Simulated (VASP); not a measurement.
Consider the following.

```
CELL_PARAMETERS angstrom
      0.00000     1.78672     1.78672
      1.78672     0.00000     1.78672
      1.78672     1.78672     0.00000
ATOMIC_POSITIONS crystal
  C  0.00000 0.00000 0.00000
  C  0.25000 0.25000 0.25000
```

The numbers are results of PBE GGA, VASP's PBE PAW potentials (set 64) (plane waves; VASP), not measurements. Run with 600 eV cut-off, 14×14×14 Γ-centred mesh, Gaussian smearing of 0.050 eV, potentials C.

Each row applies one change to this cell, which was relaxed at other settings and keeps the small stress of the first row; at a fixed cut-off the stress holds a Pulay part, so it need not integrate to ΔE exactly. Stress is in GPa, positive when the cell is compressed; gaps are those on the k-mesh, and 0.00 means metallic.

```tsv
change	ΔE (meV/atom)	σxx	σyy	σzz	largest shear component, with its sign (GPa)	largest force (eV/Å)	gap (eV)
none	0.0	-0.68	-0.68	-0.68	0.00	0.000	4.12
uniaxial strain of +0.5 % along z	0.5	-1.28	-1.28	-5.90	0.00	0.000	4.04
uniaxial strain of -0.5 % along z	0.5	-0.04	-0.04	4.60	0.00	0.000	4.00
uniaxial strain of +1.0 % along z	1.9	-1.84	-1.84	-11.04	0.00	0.000	3.97
uniaxial strain of -1.0 % along z	1.9	0.65	0.65	9.95	0.00	0.000	3.88
uniaxial strain of +1.5 % along z	4.2	-2.36	-2.36	-16.12	0.00	0.000	3.90
uniaxial strain of -1.5 % along z	4.3	1.39	1.39	15.38	0.00	0.000	3.76
uniaxial strain of +2.0 % along z	___	___	___	___	___	___	___
uniaxial strain of -2.0 % along z	7.6	2.17	2.17	20.87	0.00	0.000	3.64
uniaxial strain of +2.5 % along z	11.4	-3.27	-3.27	-26.07	0.00	0.000	3.75
uniaxial strain of -2.5 % along z	___	___	___	___	___	___	___
uniaxial strain of +3.0 % along z	16.4	-3.67	-3.67	-30.94	0.00	0.000	3.68
uniaxial strain of -3.0 % along z	17.3	3.88	3.88	32.07	0.00	0.000	3.40
```

Question: Complete the blanks.

Answer: 
- uniaxial strain of -2.5 % along z, ΔE (meV/atom): 11.9
- uniaxial strain of -2.5 % along z, σxx: 3.00
- uniaxial strain of -2.5 % along z, σyy: 3.00
- uniaxial strain of -2.5 % along z, σzz: 26.43
- uniaxial strain of -2.5 % along z, largest shear component, with its sign (GPa): 0.00
- uniaxial strain of -2.5 % along z, largest force (eV/Å): 0.000
- uniaxial strain of -2.5 % along z, gap (eV): 3.52
- uniaxial strain of +2.0 % along z, ΔE (meV/atom): 7.4
- uniaxial strain of +2.0 % along z, σxx: -2.83
- uniaxial strain of +2.0 % along z, σyy: -2.83
- uniaxial strain of +2.0 % along z, σzz: -21.13
- uniaxial strain of +2.0 % along z, largest shear component, with its sign (GPa): 0.00
- uniaxial strain of +2.0 % along z, largest force (eV/Å): 0.000
- uniaxial strain of +2.0 % along z, gap (eV): 3.82

Failed runs are left out, and for metals the shear rows, which the mesh's noise covers.

The compound is C in the diamond structure.
